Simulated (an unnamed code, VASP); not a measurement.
## LuN: VASP beside the unnamed code

```
Lu N
1.0
     3.36097    0.00000    0.00000
     0.00000    3.20092    0.00000
     0.00000    0.00000   28.00000
Lu N
1 1
Direct
  0.00000 0.00000 0.50000
  0.50000 0.50000 0.50000
```

Change from the starting cell: strain along x +0.050, atoms relaxed.

Alike in both runs: functional PBE; dispersion D3(BJ); k mesh 14 × 14 × 1; occupations gaussian, width 0.1 eV; no spin polarisation.

The unnamed code relaxed the structure, and its values are those at the end. VASP's run is a single point on that final structure, the one shown.

|  | VASP | unnamed code |
| --- | --- | --- |
| version | VASP 6.6.1 | unnamed code |
| potentials or method | VASP PAW PBE potentials, release 64 (Lu, N) | scalar-relativistic, plane waves, PAW |
| plane-wave cutoff (eV) | 520 | 420 |
| valence electrons in the cell | 30 | 30 |

|  | VASP | unnamed code | unnamed code less VASP |
| --- | --- | --- | --- |
| gap on the k mesh at the Fermi level (eV) | none | none | - |
| work function, face that differs most (eV) | 2.88 | 2.88 | -0.002 |

A gap of «none» marks a metal or a gap that the smearing closes. The functional is the same, so the differences come from potentials, cutoffs and numerics. The unnamed code warned: «stress_scf_threshold_loose».

Spin-orbit coupling is left out, which matters for the levels of Lu.

Time and hardware:

|  | VASP | unnamed code |
| --- | --- | --- |
| wall time | not given | 16 s |
| run on | 1 core | 2 threads |
| processor | Intel Xeon Platinum 8375C (Ice Lake) | Intel Xeon 6975P-C (Granite Rapids) |
| launch command | `mpirun -np 1 vasp_std > vasp.out` | `dft run input.yaml --threads 2 --pin off --max-ram 4096MiB --backend cpu --events-out ev --progress --plain --runs-dir out` |

Each time is that of a single run on a shared host, so it is rough. The unnamed code's time covers its whole relaxation. The unnamed code was a development build.
